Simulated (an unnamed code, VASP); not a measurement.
**ZrAs3 in VASP and in the unnamed code**

INCAR

```
SYSTEM = ZrAs3
PREC = Accurate ; ENCUT = 600
EDIFF = 1E-6 ; ISMEAR = 0
SIGMA = 0.1 ; LREAL = .False.
LASPH = .True. ; NELM = 100
ALGO = Normal ; ISIF = 3
LWAVE = .False. ; LCHARG = .False.
GGA = PE ; IBRION = 2
NSW = 90 ; EDIFFG = -0.04
```

Contents of KPOINTS:

```
Automatic mesh
0
Gamma
  4 4 4
  0 0 0
```

POSCAR

```
ZrAs3
1.0
    0.0000000000      3.6581828000      3.6581828000
    3.6581828000      0.0000000000      3.6581828000
    3.6581828000      3.6581828000      0.0000000000
Zr As
1 3
Direct
    0.5000000000      0.5000000000      0.5000000000
    0.2500000000      0.2500000000      0.2500000000
    0.7500000000      0.7500000000      0.7500000000
    0.0000000000      0.0000000000      0.0000000000
```

Input for the unnamed code:

```yaml
crystal:
  lattice:
    - [0.0, 3.6581828, 3.6581828]
    - [3.6581828, 0.0, 3.6581828]
    - [3.6581828, 3.6581828, 0.0]
  atoms:
    - { symbol: Zr, position: [0.5, 0.5, 0.5] }
    - { symbol: As, position: [0.25, 0.25, 0.25] }
    - { symbol: As, position: [0.75, 0.75, 0.75] }
    - { symbol: As, position: [0.0, 0.0, 0.0] }
basis:
  ecutwfc: 420
kpoints:
  mp_grid: { grid: [4, 4, 4] }
hamiltonian:
  xc: pbe
scf:
  occupations: { method: gaussian, width: 0.1 }
  lower_state_search: "off"
output:
  forces: true
  stress: true
  eigenvalues: true
relax:
  adjacent_minimum: "off"
  f_tol: 0.04
  max_steps: 70
  cell: { stress_tol: 0.4 }
```

Alike in both runs: task relaxation of cell and atoms; functional PBE; k mesh 4 × 4 × 4; occupations gaussian, width 0.1 eV; no spin polarisation.

```csv
,VASP,unnamed code
version,VASP 6.6.1,unnamed code
potentials or method,"VASP PAW PBE potentials, release 64 (Zr_sv, As)","scalar-relativistic, plane waves, PAW"
plane-wave cutoff (eV),600,420
valence electrons in the cell,27,57
```

|  | VASP | unnamed code | unnamed code less VASP |
| --- | --- | --- | --- |
| gap on the k mesh at the Fermi level, each at its own relaxed structure (eV) | none | none | - |
| relaxed volume (Å³/atom) | 19.47 | 19.38 | -0.082 |
| relaxed cell length with the largest relative difference (Å) | 4.793 | 4.786 | -0.0068 |
| energy change over the relaxation (meV/atom) | -247 | -249 | -2.2 |

A gap of «none» marks a metal or a gap that the smearing closes. The two sets of potentials don't hold the same shells in valence.

Caveats: the k mesh is coarse (spacing up to 0.37 Å⁻¹), so the values aren't converged; the volume moved by over 15 %.

Run times:

|  | VASP | unnamed code |
| --- | --- | --- |
| wall time | not given | 5.2 s |
| run on | 1 core | 1 thread |
| processor | Intel Xeon 6975P-C (Granite Rapids) | AMD EPYC 9R45 (Zen 5) |
| launch command | `mpirun -np 1 vasp_std > vasp.out` | `dft run input.yaml --threads 1 --pin off --max-ram 2048MiB --backend cpu --events-out ev --progress --plain --runs-dir out` |

Each time is that of a single run on a shared host, so it is rough. The unnamed code's time covers its whole relaxation, of 6 steps. The unnamed code was a development build. These times show the scale of the cost.
